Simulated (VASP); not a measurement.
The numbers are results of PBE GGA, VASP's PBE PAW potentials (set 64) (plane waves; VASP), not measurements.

VASP input:

File POSCAR:
```
Al35GaN36
1
    4.6932676572    -8.1289780182     0.0000000000
    4.6932676572     8.1289780182     0.0000000000
    0.0000000000     0.0000000000    10.0192026154
Al N Ga
35 36 1
Direct
  0.2222220000   0.1111110000   0.2500000000
  0.1111110000   0.2222220000   0.0000000000
  0.2222220000   0.1111110000   0.7500000000
  0.1074920000   0.2211480000   0.4992230000
  0.2160250000   0.4413550000   0.2456200000
  0.1111110000   0.5555560000   0.0000000000
  0.2261980000   0.4435630000   0.7485270000
  0.1102230000   0.5539940000   0.5047900000
  0.2222220000   0.7777780000   0.2500000000
  0.1111110000   0.8888890000   0.0000000000
  0.2222220000   0.7777780000   0.7500000000
  0.1111110000   0.8888890000   0.5000000000
  0.5555560000   0.1111110000   0.2500000000
  0.4444440000   0.2222220000   0.0000000000
  0.5555560000   0.1111110000   0.7500000000
  0.4461870000   0.2184350000   0.4975870000
  0.5575620000   0.4476980000   0.2541090000
  0.4444440000   0.5555560000   0.0000000000
  0.5496770000   0.4399160000   0.7536330000
  0.5604160000   0.7820530000   0.2489140000
  0.4444440000   0.8888890000   0.0000000000
  0.5492350000   0.7739550000   0.7529260000
  0.4447030000   0.8860210000   0.4976180000
  0.8888890000   0.1111110000   0.2500000000
  0.7777780000   0.2222220000   0.0000000000
  0.8888890000   0.1111110000   0.7500000000
  0.7777780000   0.2222220000   0.5000000000
  0.8888890000   0.4444440000   0.2500000000
  0.7777780000   0.5555560000   0.0000000000
  0.8888890000   0.4444440000   0.7500000000
  0.7757790000   0.5529830000   0.4973000000
  0.8888890000   0.7777780000   0.2500000000
  0.7777780000   0.8888890000   0.0000000000
  0.8888890000   0.7777780000   0.7500000000
  0.7772740000   0.8904390000   0.5000910000
  0.2222220000   0.1111110000   0.4410000000
  0.1111110000   0.2222220000   0.1910000000
  0.2222220000   0.1111110000   0.9410000000
  0.1111110000   0.2222220000   0.6910000000
  0.2230740000   0.4445940000   0.4363420000
  0.1111110000   0.5555560000   0.1910000000
  0.2222220000   0.4444440000   0.9410000000
  0.1111110000   0.5555560000   0.6910000000
  0.2222220000   0.7777780000   0.4410000000
  0.1111110000   0.8888890000   0.1910000000
  0.2222220000   0.7777780000   0.9410000000
  0.1111110000   0.8888890000   0.6910000000
  0.5555560000   0.1111110000   0.4410000000
  0.4444440000   0.2222220000   0.1910000000
  0.5555560000   0.1111110000   0.9410000000
  0.4444440000   0.2222220000   0.6910000000
  0.5518680000   0.4441120000   0.4381250000
  0.4435780000   0.5518850000   0.1884750000
  0.5555560000   0.4444440000   0.9410000000
  0.4471160000   0.5579420000   0.6930150000
  0.5553170000   0.7723350000   0.4416610000
  0.4444440000   0.8888890000   0.1910000000
  0.5555560000   0.7777780000   0.9410000000
  0.4444440000   0.8888890000   0.6910000000
  0.8888890000   0.1111110000   0.4410000000
  0.7777780000   0.2222220000   0.1910000000
  0.8888890000   0.1111110000   0.9410000000
  0.7777780000   0.2222220000   0.6910000000
  0.8888890000   0.4444440000   0.4410000000
  0.7777780000   0.5555560000   0.1910000000
  0.8888890000   0.4444440000   0.9410000000
  0.7777780000   0.5555560000   0.6910000000
  0.8888890000   0.7777780000   0.4410000000
  0.7777780000   0.8888890000   0.1910000000
  0.8888890000   0.7777780000   0.9410000000
  0.7777780000   0.8888890000   0.6910000000
  0.4395930000   0.5552440000   0.4992620000
```

**INCAR**
```
ALGO=Fast
EDIFF=1E-5
EDIFFG=-0.03
ENCUT=400
GGA=PE
IBRION=2
ISIF=2
ISMEAR=0
ISPIN=2
ISYM=0
LASPH=.TRUE.
LCHARG=.FALSE.
LMAXMIX=4
LORBIT=10
LREAL=Auto
LWAVE=.TRUE.
MAGMOM=72*0.0139
NELECT=287.0
NELM=100
NELMIN=4
NSW=60
NUPDOWN=1
PREC=Normal
SIGMA=0.05
SYSTEM=Al35GaN36
```

KPOINTS:
```
K-points
0
gamma
  1 1 1
```

POTCAR, in this order: Al N Ga (PBE.64 set). Program: vasp_gam.

What VASP printed:

### OSZICAR
```
       N       E                     dE             d eps       ncg     rms          rms(c)
DAV:   1     0.177156850700E+04    0.17716E+04   -0.13156E+05   740   0.123E+03
DAV:   2    -0.430500939044E+03   -0.22021E+04   -0.21054E+04   947   0.294E+02
DAV:   3    -0.614126399512E+03   -0.18363E+03   -0.18186E+03   840   0.907E+01
DAV:   4    -0.618049045679E+03   -0.39226E+01   -0.39035E+01   840   0.146E+01
DAV:   5    -0.618139798895E+03   -0.90753E-01   -0.90606E-01   872   0.213E+00    0.509E+01
RMM:   6    -0.533256307092E+03    0.84883E+02   -0.34425E+02   724   0.327E+01    0.180E+01
RMM:   7    -0.535485601349E+03   -0.22293E+01   -0.43431E+01   724   0.136E+01    0.127E+01
RMM:   8    -0.535327942623E+03    0.15766E+00   -0.28334E+00   724   0.437E+00    0.161E+00
RMM:   9    -0.535355847918E+03   -0.27905E-01   -0.46341E-01   732   0.150E+00    0.124E+00
RMM:  10    -0.535357680664E+03   -0.18327E-02   -0.11031E-01   741   0.658E-01    0.878E-01
RMM:  11    -0.535362464957E+03   -0.47843E-02   -0.26668E-02   729   0.311E-01    0.403E-01
RMM:  12    -0.535367066239E+03   -0.46013E-02   -0.69733E-03   724   0.206E-01    0.168E-01
RMM:  13    -0.535366712245E+03    0.35399E-03   -0.42269E-03   724   0.112E-01    0.445E-02
RMM:  14    -0.535366769307E+03   -0.57061E-04   -0.12410E-03   730   0.701E-02    0.444E-02
RMM:  15    -0.535366785003E+03   -0.15697E-04   -0.16830E-04   754   0.283E-02    0.150E-02
RMM:  16    -0.535366786904E+03   -0.19012E-05   -0.43815E-05   554   0.139E-02
   1 F= -.53536679E+03 E0= -.53536650E+03  d E =-.535367E+03  mag=     1.0000
       N       E                     dE             d eps       ncg     rms          rms(c)
DAV:   1    -0.535662985434E+03   -0.29620E+00   -0.21681E+02   790   0.366E+01    0.383E+00
RMM:   2    -0.535908092640E+03   -0.24511E+00   -0.44949E+00   724   0.472E+00    0.156E+00
RMM:   3    -0.535875892991E+03    0.32200E-01   -0.49914E-01   724   0.166E+00    0.125E+00
RMM:   4    -0.535857516969E+03    0.18376E-01   -0.13277E-01   725   0.779E-01    0.530E-01
RMM:   5    -0.535858127601E+03   -0.61063E-03   -0.24942E-02   754   0.348E-01    0.215E-01
RMM:   6    -0.535858573223E+03   -0.44562E-03   -0.51170E-03   779   0.153E-01    0.103E-01
RMM:   7    -0.535858660588E+03   -0.87365E-04   -0.78279E-04   768   0.630E-02    0.554E-02
RMM:   8    -0.535858668280E+03   -0.76921E-05   -0.17759E-04   746   0.302E-02    0.269E-02
RMM:   9    -0.535858672584E+03   -0.43039E-05   -0.45447E-05   546   0.155E-02
   2 F= -.53585867E+03 E0= -.53585866E+03  d E =-.491886E+00  mag=     1.0000
       N       E                     dE             d eps       ncg     rms          rms(c)
DAV:   1    -0.535961617773E+03   -0.10295E+00   -0.21494E+01   760   0.114E+01    0.876E-01
RMM:   2    -0.535980412776E+03   -0.18795E-01   -0.37275E-01   724   0.132E+00    0.458E-01
RMM:   3    -0.535976311854E+03    0.41009E-02   -0.41380E-02   724   0.461E-01    0.290E-01
RMM:   4    -0.535974948930E+03    0.13629E-02   -0.14226E-02   724   0.243E-01    0.903E-02
RMM:   5    -0.535975092506E+03   -0.14358E-03   -0.18641E-03   766   0.940E-02    0.560E-02
RMM:   6    -0.535975123889E+03   -0.31383E-04   -0.33331E-04   765   0.401E-02    0.259E-02
RMM:   7    -0.535975129068E+03   -0.51794E-05   -0.60217E-05   614   0.175E-02
   3 F= -.53597513E+03 E0= -.53597511E+03  d E =-.608342E+00  mag=     1.0000
       N       E                     dE             d eps       ncg     rms          rms(c)
DAV:   1    -0.536026598528E+03   -0.51475E-01   -0.11376E+01   744   0.858E+00    0.648E-01
RMM:   2    -0.536039402937E+03   -0.12804E-01   -0.22619E-01   724   0.110E+00    0.388E-01
RMM:   3    -0.536036951752E+03    0.24512E-02   -0.25348E-02   724   0.378E-01    0.230E-01
RMM:   4    -0.536036107808E+03    0.84394E-03   -0.97801E-03   724   0.204E-01    0.833E-02
RMM:   5    -0.536036208501E+03   -0.10069E-03   -0.13614E-03   758   0.805E-02    0.534E-02
RMM:   6    -0.536036235336E+03   -0.26834E-04   -0.27990E-04   759   0.366E-02    0.284E-02
RMM:   7    -0.536036240065E+03   -0.47299E-05   -0.51503E-05   595   0.167E-02
   4 F= -.53603624E+03 E0= -.53603623E+03  d E =-.611110E-01  mag=     1.0000
       N       E                     dE             d eps       ncg     rms          rms(c)
DAV:   1    -0.536037308510E+03   -0.10732E-02   -0.17191E-01   848   0.106E+00    0.788E-02
RMM:   2    -0.536037504439E+03   -0.19593E-03   -0.34196E-03   724   0.135E-01    0.491E-02
RMM:   3    -0.536037464781E+03    0.39658E-04   -0.37166E-04   724   0.459E-02    0.288E-02
RMM:   4    -0.536037451669E+03    0.13112E-04   -0.15455E-04   717   0.253E-02    0.985E-03
RMM:   5    -0.536037452886E+03   -0.12164E-05   -0.18727E-05   450   0.968E-03
   5 F= -.53603745E+03 E0= -.53603744E+03  d E =-.623238E-01  mag=     1.0000
       N       E                     dE             d eps       ncg     rms          rms(c)
DAV:   1    -0.536045466720E+03   -0.80151E-02   -0.22536E+00   744   0.385E+00    0.240E-01
RMM:   2    -0.536047457639E+03   -0.19909E-02   -0.34598E-02   724   0.416E-01    0.128E-01
RMM:   3    -0.536047179262E+03    0.27838E-03   -0.38338E-03   724   0.145E-01    0.764E-02
RMM:   4    -0.536047063258E+03    0.11600E-03   -0.12030E-03   724   0.727E-02    0.257E-02
RMM:   5    -0.536047082550E+03   -0.19292E-04   -0.19492E-04   774   0.291E-02    0.178E-02
RMM:   6    -0.536047084638E+03   -0.20875E-05   -0.25820E-05   471   0.117E-02
   6 F= -.53604708E+03 E0= -.53604708E+03  d E =-.963175E-02  mag=     1.0000
       N       E                     dE             d eps       ncg     rms          rms(c)
DAV:   1    -0.536047493834E+03   -0.41128E-03   -0.20744E-01   808   0.117E+00    0.728E-02
RMM:   2    -0.536047677367E+03   -0.18353E-03   -0.32037E-03   724   0.126E-01    0.387E-02
RMM:   3    -0.536047652556E+03    0.24811E-04   -0.36398E-04   725   0.445E-02    0.231E-02
RMM:   4    -0.536047642428E+03    0.10128E-04   -0.11218E-04   704   0.222E-02    0.888E-03
RMM:   5    -0.536047644016E+03   -0.15879E-05   -0.15612E-05   448   0.884E-03
   7 F= -.53604764E+03 E0= -.53604764E+03  d E =-.101911E-01  mag=     1.0000
       N       E                     dE             d eps       ncg     rms          rms(c)
DAV:   1    -0.536050040213E+03   -0.23978E-02   -0.51306E-01   744   0.185E+00    0.117E-01
RMM:   2    -0.536050567696E+03   -0.52748E-03   -0.82810E-03   724   0.210E-01    0.652E-02
RMM:   3    -0.536050535688E+03    0.32007E-04   -0.10018E-03   731   0.746E-02    0.404E-02
RMM:   4    -0.536050508678E+03    0.27011E-04   -0.30920E-04   725   0.375E-02    0.144E-02
RMM:   5    -0.536050514193E+03   -0.55149E-05   -0.58392E-05   558   0.157E-02
   8 F= -.53605051E+03 E0= -.53605050E+03  d E =-.287018E-02  mag=     1.0000
       N       E                     dE             d eps       ncg     rms          rms(c)
DAV:   1    -0.536050619967E+03   -0.11129E-03   -0.40952E-02   832   0.523E-01    0.330E-02
RMM:   2    -0.536050664460E+03   -0.44493E-04   -0.67645E-04   724   0.604E-02    0.193E-02
RMM:   3    -0.536050662603E+03    0.18566E-05   -0.84474E-05   657   0.217E-02    0.123E-02
RMM:   4    -0.536050660779E+03    0.18239E-05   -0.24556E-05   473   0.107E-02
   9 F= -.53605066E+03 E0= -.53605065E+03  d E =-.301676E-02  mag=     1.0000
       N       E                     dE             d eps       ncg     rms          rms(c)
DAV:   1    -0.536051661116E+03   -0.99851E-03   -0.20156E-01   744   0.117E+00    0.733E-02
RMM:   2    -0.536051880769E+03   -0.21965E-03   -0.32242E-03   724   0.133E-01    0.410E-02
RMM:   3    -0.536051880687E+03    0.81936E-07   -0.41554E-04   737   0.479E-02    0.275E-02
RMM:   4    -0.536051869793E+03    0.10893E-04   -0.12505E-04   723   0.243E-02    0.936E-03
RMM:   5    -0.536051871599E+03   -0.18054E-05   -0.21065E-05   471   0.101E-02
  10 F= -.53605187E+03 E0= -.53605186E+03  d E =-.121082E-02  mag=     1.0000
```

### OUTCAR
```
------------------------ aborting loop because EDIFF is reached ----------------------------------------
  FORCE on cell =-STRESS in cart. coord.  units (eV):
  Direction    XX          YY          ZZ          XY          YZ          ZX
  --------------------------------------------------------------------------------------
  Total      -14.4184213    -14.1322976    -33.4328667      0.0057735      0.0082077     -0.0052123
  in kB      -30.2171755    -29.6175364    -70.0663949      0.0120996      0.0172011     -0.0109237
  external PRESSURE =     -43.3003689 kB  Pullay stress =       0.0000000 kB
  volume of cell :      764.49
      direct lattice vectors                 reciprocal lattice vectors
     4.693267657 -8.128978018  0.000000000     0.106535582 -0.061508347  0.000000000
     4.693267657  8.128978018  0.000000000     0.106535582  0.061508347  0.000000000
     0.000000000  0.000000000 10.019202615     0.000000000  0.000000000  0.099808342
  FREE ENERGIE OF THE ION-ELECTRON SYSTEM (eV)
  ---------------------------------------------------
  free  energy   TOTEN  =      -536.0518715989 eV

  energy  without entropy=     -536.0518505576  energy(sigma->0) =     -536.05186108

 total charge

# of ion       s       p       d       tot
------------------------------------------
    1        0.359   0.431   0.000   0.790
    2        0.360   0.432   0.000   0.792
    3        0.359   0.430   0.000   0.790
    4        0.361   0.434   0.000   0.795
    5        0.360   0.432   0.000   0.792
    6        0.360   0.432   0.000   0.792
    7        0.360   0.434   0.000   0.794
    8        0.361   0.434   0.000   0.795
    9        0.359   0.431   0.000   0.790
   10        0.359   0.430   0.000   0.790
   11        0.359   0.431   0.000   0.790
   12        0.360   0.431   0.000   0.790
   13        0.359   0.431   0.000   0.790
   14        0.360   0.432   0.000   0.792
   15        0.360   0.431   0.000   0.790
   16        0.361   0.434   0.000   0.795
   17        0.360   0.432   0.000   0.792
   18        0.358   0.429   0.000   0.788
   19        0.360   0.433   0.000   0.794
   20        0.360   0.432   0.000   0.792
   21        0.360   0.432   0.000   0.792
   22        0.360   0.433   0.000   0.794
   23        0.361   0.434   0.000   0.795
   24        0.359   0.431   0.000   0.790
   25        0.359   0.430   0.000   0.790
   26        0.360   0.431   0.000   0.791
   27        0.359   0.430   0.000   0.789
   28        0.359   0.431   0.000   0.790
   29        0.360   0.432   0.000   0.792
   30        0.360   0.431   0.000   0.791
   31        0.361   0.434   0.000   0.795
   32        0.359   0.431   0.000   0.790
   33        0.360   0.432   0.000   0.792
   34        0.359   0.431   0.000   0.790
   35        0.361   0.434   0.000   0.795
   36        1.229   2.583   0.000   3.812
   37        1.230   2.585   0.000   3.815
   38        1.230   2.584   0.000   3.813
   39        1.229   2.583   0.000   3.812
   40        1.231   2.560   0.000   3.792
   41        1.230   2.585   0.000   3.815
   42        1.230   2.585   0.000   3.815
   43        1.229   2.583   0.000   3.813
   44        1.229   2.583   0.000   3.812
   45        1.229   2.585   0.000   3.814
   46        1.230   2.584   0.000   3.813
   47        1.230   2.583   0.000   3.813
   48        1.229   2.590   0.000   3.819
   49        1.230   2.585   0.000   3.815
   50        1.229   2.585   0.000   3.814
   51        1.229   2.583   0.000   3.813
   52        1.231   2.561   0.000   3.792
   53        1.229   2.585   0.000   3.813
   54        1.230   2.585   0.000   3.815
   55        1.233   2.557   0.000   3.790
   56        1.231   2.560   0.000   3.792
   57        1.230   2.585   0.000   3.815
   58        1.230   2.585   0.000   3.815
   59        1.229   2.583   0.000   3.813
   60        1.229   2.589   0.000   3.818
   61        1.229   2.584   0.000   3.813
   62        1.230   2.585   0.000   3.814
   63        1.230   2.583   0.000   3.813
   64        1.229   2.589   0.000   3.819
   65        1.230   2.585   0.000   3.815
   66        1.230   2.585   0.000   3.814
   67        1.229   2.584   0.000   3.813
   68        1.229   2.583   0.000   3.813
   69        1.230   2.585   0.000   3.815
   70        1.230   2.584   0.000   3.813
   71        1.229   2.583   0.000   3.813
   72        0.989   1.396   0.381   2.765
--------------------------------------------------
tot         57.855 109.456   0.381 167.692

 magnetization (x)

# of ion       s       p       d       tot
------------------------------------------
    1       -0.000  -0.000   0.000  -0.001
    2       -0.000  -0.000   0.000  -0.001
    3       -0.000  -0.000   0.000  -0.001
    4       -0.000  -0.000   0.000  -0.001
    5       -0.000  -0.000   0.000  -0.001
    6       -0.000  -0.000   0.000  -0.001
    7       -0.000  -0.000   0.000  -0.001
    8       -0.000  -0.000   0.000  -0.001
    9       -0.000  -0.000   0.000  -0.001
...
```
(Selected blocks of OUTCAR.)

**CONTCAR**
```
Al35GaN36
   1.00000000000000
     4.6932676571999998   -8.1289780181999998    0.0000000000000000
     4.6932676571999998    8.1289780181999998    0.0000000000000000
     0.0000000000000000    0.0000000000000000   10.0192026153999993
  Al              N               Ga
    35    36     1
Direct
     0.2219644732299070    0.1107484207214738    0.2491597128708286
     0.1106374041983784    0.2214184738154924    0.9992549982232816
     0.2219137515928400    0.1106108046790557    0.7491208421175329
     0.1095999268093796    0.2205696682892359    0.4991194005578909
     0.2212294103819730    0.4439825100519660    0.2474019213214318
     0.1106107298233987    0.5557289900261839    0.9991036327904349
     0.2202995736634146    0.4432644891324100    0.7511113405533703
     0.1095252441041495    0.5551545585252909    0.4993638788171353
     0.2220782054936423    0.7775898167499057    0.2492303916004716
     0.1110346314941704    0.8887597679337950    0.9993988999415453
     0.2220859724739584    0.7775329773197408    0.7491948353344744
     0.1108152498264796    0.8883483037281515    0.4992981445105243
     0.5555981357464813    0.1109533771909563    0.2494119508188514
     0.4441686118174564    0.2215350732769601    0.9993705959163672
     0.5554189022980984    0.1107174202509995    0.7493376631983959
     0.4440006911990758    0.2205501864871588    0.4992228850153420
     0.5555660344332298    0.4438970202277540    0.2477371831267868
     0.4443328542876244    0.5553485787887993    0.9990956891218996
     0.5558877289453887    0.4431615701305887    0.7509866168045664
     0.5557224406078481    0.7780129707971003    0.2476454474271310
     0.4442051957178676    0.8891394142958937    0.9994992486513945
     0.5559686504736949    0.7788155905567524    0.7510899298824002
     0.4442131069397872    0.8894135257243151    0.4992056636950730
     0.8886727945290170    0.1108524076418471    0.2492574556274476
     0.7777367032070108    0.2222029161064423    0.9993453028115468
     0.8886613239013792    0.1109675316998278    0.7491785547158137
     0.7774748778082822    0.2218305684049673    0.4991076366909414
     0.8886805214077821    0.4444314752441930    0.2493596442192977
     0.7781236448063875    0.5556728066025326    0.9995343013254224
     0.8885175557672969    0.4440826224215009    0.7492914530266299
     0.7782719816294024    0.5551868012137838    0.4993808862262111
     0.8890040719046133    0.7778375181484477    0.2493894335211436
     0.7782211034029504    0.8891185221675191    0.9992409897874959
     0.8885471918756831    0.7773889431699444    0.7493638659016296
     0.7783641815291079    0.8893632117737291    0.4993951640221864
     0.2218487808022336    0.1105753148548930    0.4414948279099520
     0.1106591932191750    0.2213784323973607    0.1909526774351464
     0.2221023077008559    0.1108301834430739    0.9411819529896805
     0.1108965095262463    0.2218972718188495    0.6913219144671559
     0.2142225548988514    0.4402490513260723    0.4386858451653841
     0.1105506676684675    0.5558064286704121    0.1907981239824836
     0.2213457982284235    0.4438997426325612    0.9427643358809795
     0.1108142042245544    0.5551820833991417    0.6915077356375091
     0.2219654181241875    0.7772928799230570    0.4415429171617360
     0.1110904437755349    0.8887281231158727    0.1914704090482659
     0.2222141245966344    0.7778414515644843    0.9412040861107089
     0.1106942604408741    0.8883657119806631    0.6914027121882691
     0.5553042156121449    0.1106211876658247    0.4413732513470086
     0.4440304858301055    0.2214158686862009    0.1911138750820594
     0.5555959463168747    0.1110100692740988    0.9413109109229518
     0.4441565452436890    0.2216964148200428    0.6913676066956917
     0.5584792199653963    0.4403107263711216    0.4389886470181105
     0.4441160513839240    0.5552274420327818    0.1911942197756424
     0.5558024236179252    0.4439228613420276    0.9426446079059790
     0.4439795282272948    0.5550042915926986    0.6998050263143517
     0.5586748828620219    0.7840752156141306    0.4389266563890790
     0.4440970095492562    0.8889919955756023    0.1911763261788049
     0.5557567483493290    0.7783009610722786    0.9427302588601864
     0.4443019872772730    0.8884470250058386    0.6913915702807905
     0.8883643937230747    0.1104877217353236    0.4413431588202686
     0.7777646971570500    0.2222343126595298    0.1914694836350170
     0.8887075206029427    0.1110562238973180    0.9411436036990531
     0.7775703967430546    0.2219834342112279    0.6914110007999358
     0.8883186787109041    0.4441163068853498    0.4414065795766448
     0.7781074529790196    0.5558552485663513    0.1912364653952753
     0.8886317630969641    0.4443239759282753    0.9411889444781906
     0.7773084760838425    0.5551778530886591    0.6914684622820120
     0.8885379881010570    0.7773599981830809    0.4416754865146456
     0.7783178626542924    0.8889925578168513    0.1909630890955843
     0.8888598074995121    0.7776666007553570    0.9413428464364115
     0.7773987749020730    0.8885297928698173    0.6915547876817422
     0.4435770029777814    0.5546284059290538    0.5004580366644944
```

At this cut-off the stress carries a Pulay error, which pulls relaxed volumes low. The cell is charged, with a uniform compensating background. The supercell is sampled at Γ alone, which is coarse: total energies, pressure and levels can be off, energies of defects by several tenths of an eV.

The cell is a supercell with a defect, built from AlN (wurtzite): Ga_Al, charge +1. Ga has the same valence as Al, and the missing electron leaves a hole spread over all the nitrogen atoms (about 0.02 μB on each, 0.003 μB on Ga). In this run the charge thus sits in the host's valence band, not in a level bound to the defect.
